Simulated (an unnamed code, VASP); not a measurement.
# Cross-check of ReS between VASP and the unnamed code, part 2 of 2

Aim: how closely do two programs agree when they are given the same cell, functional and k mesh? The cell is generated by rule, not measured, and may not be a known phase. The cell is taken from a series of runs on this material, whose earlier steps may have relaxed, scaled, displaced or heated it; both programs get it as it stands.

VASP 6.6.1 and the unnamed code.

So far: The structure; the unnamed code: zone-centre phonons, PBEsol.

### Step 3. VASP: zone-centre phonons, PBEsol

Level of this step: PBEsol, no spin polarisation; plane waves and PAW (Re, S); invented cell (VASP).

The same cell, functional, mesh and smearing now go to VASP, with its own data sets.

Lines of VASP's logs that name or quote its potential files are left out.

Input file INCAR:

```
SYSTEM = ReS
PREC = Accurate
ENCUT = 600
EDIFF = 1E-08
NELM = 120
ISMEAR = 1
SIGMA = 0.15
LREAL = .FALSE.
ALGO = Normal
GGA = PS
NBANDS = 12
LASPH = .TRUE.
LORBIT = 11
LWAVE = .FALSE.
LCHARG = .FALSE.
ISIF = 2
IBRION = 8
GGA_COMPAT = .FALSE.
KPAR = 2
```

Input file POSCAR:

```
ReS
1.0
    0.0000000000      2.6047785804      2.6047785804
    2.6047785804      0.0000000000      2.6047785804
    2.6047785804      2.6047785804      0.0000000000
Re S
1 1
Direct
    0.0000000000      0.0000000000      0.0000000000
    0.2500000000      0.2500000000      0.2500000000
```

Input file KPOINTS:

```
Automatic mesh
0
Gamma
16 16 16
0 0 0
```

PAW data sets: Re and S (PBE family, release 64).

Command:

```console
$ mpirun -np 2 vasp_std
```

Numbers of over 12 decimals in the logs are rounded to 6 here.

Output:

```text
[banner, memory and clock lines left out]
running    2 mpi-ranks, on    1 nodes
 distrk:  each k-point on    1 cores,    2 groups
 distr:  one band on    1 cores,    1 groups

 POSCAR found type information on POSCAR ReS
 POSCAR found :  2 types and       2 ions
|                                                                             |
|               ----> ADVICE to this user running VASP <----                  |
|                                                                             |
|     You enforced a specific xc type in the INCAR file but a different       |
|     [... a line on the potential file left out ...]
|     I HOPE YOU KNOW WHAT YOU ARE DOING!                                     |
|                                                                             |

 LDA part: xc-table for (Slater+PW92), standard interpolation
 POSCAR, INCAR and KPOINTS ok, starting setup
 FFT: planning ... GRIDC
 FFT: planning ... GRID_SOFT
 FFT: planning ... GRID
 WAVECAR not read
 entering main loop
       N       E                     dE             d eps       ncg     rms          rms(c)
DAV:   1     0.474700969109E+02    0.47470E+02   -0.64566E+03  5800   0.120E+03
DAV:   2    -0.152441556641E+02   -0.62714E+02   -0.58736E+02  5800   0.248E+02
DAV:   3    -0.176250711492E+02   -0.23809E+01   -0.23651E+01  5296   0.560E+01
DAV:   4    -0.176463497071E+02   -0.21279E-01   -0.21122E-01  5304   0.408E+00
DAV:   5    -0.176471564565E+02   -0.80675E-03   -0.80613E-03  5600   0.724E-01    0.319E+01
DAV:   6    -0.171597560162E+02    0.48740E+00   -0.17232E+00  5840   0.302E+01    0.132E+01
DAV:   7    -0.171039990569E+02    0.55757E-01   -0.76353E-02  5780   0.568E+00    0.668E+00
DAV:   8    -0.170913604568E+02    0.12639E-01   -0.17013E-02  5556   0.180E+00    0.614E-01
DAV:   9    -0.170913640761E+02   -0.36193E-05   -0.39600E-04  5364   0.167E-01    0.551E-01
DAV:  10    -0.170914481511E+02   -0.84075E-04   -0.29320E-04  5296   0.143E-01    0.313E-01
DAV:  11    -0.170913617198E+02    0.86431E-04   -0.25114E-04  5720   0.262E-01    0.452E-02
DAV:  12    -0.170913584666E+02    0.32532E-05   -0.23940E-05  5148   0.406E-02    0.263E-02
DAV:  13    -0.170913581104E+02    0.35617E-06   -0.51405E-07  5672   0.880E-03    0.159E-02
DAV:  14    -0.170913578413E+02    0.26917E-06   -0.98181E-07  5316   0.160E-02    0.739E-04
DAV:  15    -0.170913578291E+02    0.12156E-07   -0.40731E-08  5020   0.274E-03    0.813E-04
DAV:  16    -0.170913578266E+02    0.24996E-08   -0.91532E-10  2660   0.461E-04
   1 F= -.17091358E+02 E0= -.17090523E+02  d E =-.250321E-02
 Linear response reoptimize wavefunctions to high precision
DAV:   1    -0.170913578283E+02   -0.16393E-08   -0.33497E-09  3968   0.609E-04
DAV:   2    -0.170913578283E+02   -0.34561E-10   -0.23533E-10  2796   0.350E-04
 Linear response DOF=           2
 Linear response progress:
  Degree of freedom:   1/  2
       N       E                     dE             d eps       ncg     rms          rms(c)
RMM:   1    -0.918368884690E-01   -0.91837E-01   -0.59233E+00 14975   0.162E+02
RMM:   2    -0.166199822040E+00   -0.74363E-01   -0.74898E-02 31361   0.255E+00    0.386E-01
RMM:   3    -0.166566729283E+00   -0.36691E-03   -0.15524E-03 33990   0.332E-01    0.229E-01
RMM:   4    -0.166880590543E+00   -0.31386E-03   -0.38830E-04 36566   0.161E-01    0.143E-02
RMM:   5    -0.166869267402E+00    0.11323E-04   -0.10246E-05 36494   0.282E-02    0.102E-02
RMM:   6    -0.166869905097E+00   -0.63769E-06   -0.15288E-06 33216   0.160E-02    0.138E-03
RMM:   7    -0.166867157077E+00    0.27480E-05   -0.16593E-07 35627   0.428E-03    0.772E-04
RMM:   8    -0.166863759952E+00    0.33971E-05   -0.51497E-08 35667   0.178E-03    0.151E-04
RMM:   9    -0.166863721588E+00    0.38364E-07    0.58858E-08 36188   0.914E-04    0.134E-04
RMM:  10    -0.166863648099E+00    0.73488E-07   -0.59502E-08 34758   0.736E-04    0.213E-05
RMM:  11    -0.166863710403E+00   -0.62303E-07   -0.24617E-07 38010   0.603E-04    0.334E-06
RMM:  12    -0.166863706764E+00    0.36389E-08   -0.18257E-08 37803   0.608E-04    0.247E-06
 first order change of Fermi-energy   0.69933E-03
 force on displaced ion       1 direction 1 : -17.987   0.000   0.000
 Linear response progress:
  Degree of freedom:   2/  2
       N       E                     dE             d eps       ncg     rms          rms(c)
RMM:   1    -0.105823946366E+00   -0.10582E+00   -0.18698E-02 19195   0.149E+01
RMM:   2    -0.101209798750E+00    0.46141E-02   -0.19536E-02 29106   0.269E+00    0.389E-01
RMM:   3    -0.102200808149E+00   -0.99101E-03   -0.75031E-03 32875   0.589E-01    0.221E-01
RMM:   4    -0.102628170761E+00   -0.42736E-03   -0.28909E-04 29139   0.180E-01    0.893E-02
RMM:   5    -0.102882566483E+00   -0.25440E-03   -0.41716E-05 31488   0.591E-02    0.109E-02
RMM:   6    -0.102825430765E+00    0.57136E-04   -0.28195E-06 28922   0.265E-02    0.755E-03
RMM:   7    -0.102790454717E+00    0.34976E-04   -0.29207E-07 32081   0.100E-02    0.179E-03
RMM:   8    -0.102791651509E+00   -0.11968E-05    0.28769E-07 30654   0.350E-03    0.891E-04
RMM:   9    -0.102793478125E+00   -0.18266E-05   -0.12350E-07 32513   0.135E-03    0.103E-04
RMM:  10    -0.102794555800E+00   -0.10777E-05    0.21882E-07 33003   0.784E-04    0.459E-05
RMM:  11    -0.102794387890E+00    0.16791E-06    0.22523E-07 33372   0.628E-04    0.237E-05
RMM:  12    -0.102794350028E+00    0.37862E-07    0.41960E-07 35861   0.588E-04    0.869E-06
RMM:  13    -0.102794329134E+00    0.20894E-07    0.84420E-07 35271   0.585E-04    0.317E-06
RMM:  14    -0.102794341973E+00   -0.12838E-07    0.53418E-07 36085   0.589E-04    0.875E-07
RMM:  15    -0.102794340003E+00    0.19698E-08    0.65840E-07 35676   0.592E-04    0.307E-07
RMM:  16    -0.102794340256E+00   -0.25324E-09    0.37321E-07 34894   0.593E-04    0.342E-07
RMM:  17    -0.102794340292E+00   -0.35502E-10    0.58151E-07 34697   0.593E-04    0.341E-07
RMM:  18    -0.102794340712E+00   -0.42006E-09    0.38611E-07 34799   0.593E-04    0.199E-07
RMM:  19    -0.102794339672E+00    0.10400E-08    0.46324E-07 34944   0.592E-04    0.259E-07
RMM:  20    -0.102794340886E+00   -0.12142E-08    0.35471E-07 35066   0.592E-04    0.212E-07
RMM:  21    -0.102794339566E+00    0.13194E-08    0.18912E-07 35242   0.591E-04    0.297E-07
RMM:  22    -0.102794340752E+00   -0.11859E-08    0.84140E-08 35437   0.591E-04    0.265E-07
 first order change of Fermi-energy  -0.50105E-03
 force on displaced ion       2 direction 1 : -17.983   0.000   0.000
 Linear response finished
```

Parts of OUTCAR (step 3):

```text
ion  position               nearest neighbor table
   1  0.000  0.000  0.000-   2 2.26   2 2.26   2 2.26   2 2.26
   2  0.250  0.250  0.250-   1 2.26   1 2.26   1 2.26   1 2.26

  LATTYP: Found a face centered cubic cell.
 ALAT       =     5.2095571608

 Subroutine GETGRP returns: Found 24 space group operations
 (whereof 24 operations were pure point group operations)

The static configuration has the point symmetry T_d .

 Found    145 irreducible k-points:

   k-points           NKPTS =    145   k-points in BZ     NKDIM =    145   number of bands    NBANDS=     12

   dimension x,y,z NGX =    30 NGY =   30 NGZ =   30
   dimension x,y,z NGXF=    60 NGYF=   60 NGZF=   60

   ENCUT  =  600.0 eV  44.10 Ry    6.64 a.u.   7.36  7.36  7.36*2*pi/ulx,y,z

   NELECT =      13.0000    total number of electrons

 k-points in reciprocal lattice and weights: Automatic mesh
   0.00000000  0.00000000  0.00000000       0.000
   0.06250000  0.00000000  0.00000000       0.002
   0.12500000  0.00000000  0.00000000       0.002
   0.18750000  0.00000000  0.00000000       0.002
   0.25000000  0.00000000  0.00000000       0.002
   0.31250000  0.00000000  0.00000000       0.002
   0.37500000  0.00000000  0.00000000       0.002
   0.43750000  0.00000000  0.00000000       0.002
   0.50000000  0.00000000  0.00000000       0.001
[...]
-0.31250000  0.50000000  0.18750000       0.003
  -0.25000000  0.50000000  0.25000000       0.001

 average (electrostatic) potential at core
       1 -40.1520       2 -86.9182

  Total       -0.2099727     -0.2099727     -0.2099727      0.0000000     -0.0000000      0.0000000
  in kB       -9.5176764     -9.5176764     -9.5176764      0.0000000     -0.0000000      0.0000000
  external PRESSURE =      -9.5176764 kB  Pullay stress =       0.0000000 kB

  energy-cutoff  :      600.00
  volume of cell :       35.35
      direct lattice vectors                 reciprocal lattice vectors
     0.000000000  2.604778580  2.604778580    -0.191954895  0.191954895  0.191954895
     2.604778580  0.000000000  2.604778580     0.191954895 -0.191954895  0.191954895
     2.604778580  2.604778580  0.000000000     0.191954895  0.191954895 -0.191954895

 POSITION                                       TOTAL-FORCE (eV/Angst)
 -----------------------------------------------------------------------------------
      0.00000      0.00000      0.00000         0.000000      0.000000      0.000000
      1.30239      1.30239      1.30239        -0.000000     -0.000000     -0.000000
 -----------------------------------------------------------------------------------
    total drift:                                0.000000      0.000000      0.000000

 Eigenvectors and eigenvalues of the dynamical matrix
 ----------------------------------------------------

   1 f  =   12.675674 THz    79.643608 2PiTHz  422.814970 cm-1    52.422351 meV
             X         Y         Z           dx          dy          dz
      0.000000  0.000000  0.000000     0.383323   -0.000000    0.000000
      1.302389  1.302389  1.302389    -0.923614   -0.000000    0.000000

   2 f  =   12.675674 THz    79.643608 2PiTHz  422.814970 cm-1    52.422351 meV
             X         Y         Z           dx          dy          dz
      0.000000  0.000000  0.000000     0.000000   -0.383323   -0.000000
      1.302389  1.302389  1.302389     0.000000    0.923614   -0.000000

   3 f  =   12.675674 THz    79.643608 2PiTHz  422.814970 cm-1    52.422351 meV
             X         Y         Z           dx          dy          dz
      0.000000  0.000000  0.000000     0.000000    0.000000   -0.383323
      1.302389  1.302389  1.302389     0.000000    0.000000    0.923614

   4 f/i=    0.000521 THz     0.003275 2PiTHz    0.017387 cm-1     0.002156 meV
             X         Y         Z           dx          dy          dz
      0.000000  0.000000  0.000000    -0.774553   -0.311646    0.394978
      1.302389  1.302389  1.302389    -0.321459   -0.129341    0.163926

   5 f/i=    0.000521 THz     0.003275 2PiTHz    0.017387 cm-1     0.002156 meV
             X         Y         Z           dx          dy          dz
      0.000000  0.000000  0.000000     0.494865   -0.602728    0.494865
      1.302389  1.302389  1.302389     0.205382   -0.250147    0.205382

   6 f/i=    0.000521 THz     0.003275 2PiTHz    0.017387 cm-1     0.002156 meV
             X         Y         Z           dx          dy          dz
      0.000000  0.000000  0.000000     0.090776    0.626625    0.672431
      1.302389  1.302389  1.302389     0.037674    0.260065    0.279076

 ELASTIC MODULI CONTR FROM IONIC RELAXATION (kBar)
 Direction    XX          YY          ZZ          XY          YZ          ZX
 --------------------------------------------------------------------------------
 XX          -0.0000     -0.0000     -0.0000      0.0000      0.0000     -0.0000
 YY          -0.0000     -0.0000     -0.0000      0.0000      0.0000      0.0000
 ZZ          -0.0000     -0.0000     -0.0000      0.0000      0.0000     -0.0000
 XY           0.0000      0.0000      0.0000   -980.6717     -0.0000     -0.0000
 YZ           0.0000      0.0000      0.0000     -0.0000   -980.6717      0.0000
 ZX          -0.0000      0.0000     -0.0000     -0.0000      0.0000   -980.6717
 --------------------------------------------------------------------------------
```

This run has no spin polarisation, so a moment on Re, if there is one, isn't seen. Its electron count is odd, so without a moment it is a metal by construction. The data set Re keeps the semicore shell frozen, which is cheaper and a little less accurate.

### Step 4. Differences

Known differences besides the potentials themselves: VASP's run holds the zone centre alone; the data sets hold 21 valence electrons in the unnamed code (on its default PAW (the set named soft_2) files) and 13 in VASP; the cutoff is 420 eV in the unnamed code and 600 eV in VASP; the unnamed code makes its cores anew for this functional, VASP keeps those of its PBE data sets. Total energies have different zeros and are not compared.

The two programs side by side:

```
                  quantity  unnamed  VASP  difference
optical mode 1 to 3 (cm⁻¹)   412.9  422.8     -2.35 %
```

Modes are paired by rising frequency, not by their patterns, so a pair may set unlike modes beside each other; they are those without the splitting of longitudinal modes.

### Step 5. Summary of results

```json
{
  "r.m.s. difference of the optical zone-centre modes, each program's sorted by frequency (zone-centre phonons, PBEsol)": "10.0 cm⁻¹",
  "difference in optical mode 1 to 3 (zone-centre phonons, PBEsol)": "-2.4 %"
}
```

What this shows: The r.m.s. difference of the optical zone-centre modes, each program's sorted by frequency is 10.0 cm⁻¹ (zone-centre phonons, PBEsol). The data sets hold unlike numbers of valence electrons (21 in the unnamed code and 13 in VASP), so part of the differences may come from the potentials. Among the rows given in per cent, the largest difference of the zone-centre phonons, PBEsol pair is in optical mode 1 to 3, -2.4 %. How closely two codes agree says nothing of how well the functional describes the real material.

[Lines on the potential files, build, host, timing and source positions are cut from VASP's logs without a mark.]

[Logs are printed without paths, hosts, clocks, repeated set-up lines and the standing remarks that a program may print on its own settings, such as how far it seeks lower states.]

[Hosts, paths, dates, database ids (printed as entryN), source tags and the programs' standing remarks are cut or masked in the printed files.]

[VASP runs that did not converge can be left out without a line of their own.]
